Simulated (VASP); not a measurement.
Method: PBE GGA, VASP's PBE PAW potentials (set 64) (plane waves; VASP).

VASP ran on this input.

**POSCAR**
```
AlGa35N36
1.0
  4.8683178927  -8.4321738171   0.0000000000
  4.8683178927   8.4321738171   0.0000000000
  0.0000000000   0.0000000000  10.5562839806
Ga N Al
35 36 1
Cart
  1.6227710081  -0.9369072650   2.6390709951
  1.6227710081   0.9369072650   0.0000000000
  1.6227710081  -0.9369072650   7.9172129854
  1.6004887171   0.9578274882   5.2702670025
  3.2014691344   1.8993724488   2.5947029336
  3.2455468846   3.7476374921   0.0000000000
  3.2602345997   1.8338797548   7.9022863999
  3.2339164731   3.7420975539   5.3266586715
  4.8683178927   4.6845447571   2.6390709951
  4.8683178927   6.5583592871   0.0000000000
  4.8683178927   4.6845447571   7.9172129854
  4.8683178927   6.5583592871   5.2781419903
  3.2455468846  -3.7476374921   2.6390709951
  3.2455420163  -1.8738145300   0.0000000000
  3.2455468846  -3.7476374921   7.9172129854
  3.2358443270  -1.9192808112   5.2536936366
  4.8932826269  -0.9266621738   2.6806944229
  4.8683178927   0.9369156972   0.0000000000
  4.8189190710  -0.9258105242   7.9540121914
  6.5344510083   1.8690081909   2.6280713472
  6.4910889008   3.7476374921   0.0000000000
  6.4429509735   1.8943468732   7.9468550309
  6.4787087684   3.7219277942   5.2540208814
  4.8683178927  -6.5583592871   2.6390709951
  4.8683178927  -4.6845447571   0.0000000000
  4.8683178927  -6.5583592871   7.9172129854
  4.8683178927  -4.6845447571   5.2781419903
  6.4910889008  -3.7476374921   2.6390709951
  6.4910937691  -1.8738145300   0.0000000000
  6.4910889008  -3.7476374921   7.9172129854
  6.4693956763  -1.8785281151   5.2507906585
  8.1138647773  -0.9369072650   2.6390709951
  8.1138647773   0.9369072650   0.0000000000
  8.1138647773  -0.9369072650   7.9172129854
  8.1188255932   0.9537969091   5.2790603870
  1.6227710081  -0.9369072650   4.6289305255
  1.6227710081   0.9369072650   1.9898595303
  1.6227710081  -0.9369072650   9.9070725158
  1.6227710081   0.9369072650   7.2680015206
  3.2502983628   1.8680384909   4.5817439361
  3.2455468846   3.7476374921   1.9898595303
  3.2455420163   1.8738145300   9.9070725158
  3.2455468846   3.7476374921   7.2680015206
  4.8683178927   4.6845447571   4.6289305255
  4.8683178927   6.5583592871   1.9898595303
  4.8683178927   4.6845447571   9.9070725158
  4.8683178927   6.5583592871   7.2680015206
  3.2455468846  -3.7476374921   4.6289305255
  3.2455420163  -1.8738145300   1.9898595303
  3.2455468846  -3.7476374921   9.9070725158
  3.2455420163  -1.8738145300   7.2680015206
  4.8492389549  -0.9093340566   4.5998057380
  4.8683178927   0.9369156972   1.9898595303
  4.8683178927  -0.9369156972   9.9070725158
  4.8923284365   0.9345715528   7.2884173739
  6.4641281563   1.8310381122   4.6356232095
  6.4910889008   3.7476374921   1.9898595303
  6.4910937691   1.8738145300   9.9070725158
  6.4910889008   3.7476374921   7.2680015206
  4.8683178927  -6.5583592871   4.6289305255
  4.8683178927  -4.6845447571   1.9898595303
  4.8683178927  -6.5583592871   9.9070725158
  4.8683178927  -4.6845447571   7.2680015206
  6.4910889008  -3.7476374921   4.6289305255
  6.4910937691  -1.8738145300   1.9898595303
  6.4910889008  -3.7476374921   9.9070725158
  6.4910937691  -1.8738145300   7.2680015206
  8.1138647773  -0.9369072650   4.6289305255
  8.1138647773   0.9369072650   1.9898595303
  8.1138647773  -0.9369072650   9.9070725158
  8.1138647773   0.9369072650   7.2680015206
  4.8438107804   0.9742364985   5.2706681412
```

### INCAR
```
SYSTEM=AlGa35N36
PREC=Normal; ENCUT=400; LREAL=Auto
LASPH=T; ISYM=0; NELECT=286.0
EDIFF=1E-5; NELM=100; NELMIN=4
ALGO=Fast; LMAXMIX=4
ISMEAR=0; SIGMA=0.05
GGA=PE
IBRION=2; NSW=60; ISIF=2
EDIFFG=-0.03
LWAVE=F; LCHARG=F
```

**KPOINTS**
```
K-points
0
Gamma
 1 1 1
0 0 0
```

POTCAR, in this order: Ga N Al (PBE.64 set). Program: vasp_gam.

The cell is charged, with a uniform compensating background. The supercell is sampled at Γ alone, which is coarse: total energies, pressure and levels can be off, energies of defects by several tenths of an eV.

Problem. Predict the energy per atom (σ→0).

Solution. 
```json
{
  "energy per atom (σ→0)": "-6.127 eV/atom"
}
```

File OSZICAR:
```
...
   9 F= -.44118727E+03 E0= -.44115085E+03  d E =-.322561E-02
       N       E                     dE             d eps       ncg     rms          rms(c)
DAV:   1    -0.441188099020E+03   -0.82899E-03   -0.19064E-01   368   0.112E+00    0.827E-02
RMM:   2    -0.441188349786E+03   -0.25077E-03   -0.33639E-03   360   0.133E-01    0.407E-02
RMM:   3    -0.441188374349E+03   -0.24562E-04   -0.55477E-04   395   0.494E-02    0.280E-02
RMM:   4    -0.441188360033E+03    0.14316E-04   -0.97255E-05   363   0.220E-02    0.932E-03
RMM:   5    -0.441188360436E+03   -0.40313E-06   -0.20671E-05   227   0.100E-02
  10 F= -.44118836E+03 E0= -.44115190E+03  d E =-.109102E-02
```

The cell is a supercell with a defect, built from GaN (wurtzite): Al_Ga, charge +2. Al has as many valence electrons as the Ga it replaces, so the two missing electrons leave holes at the top of the host's valence band, spread over three partly filled levels, and not in a level of the defect. The run is not spin-polarised, so no state with unpaired spins was tried.
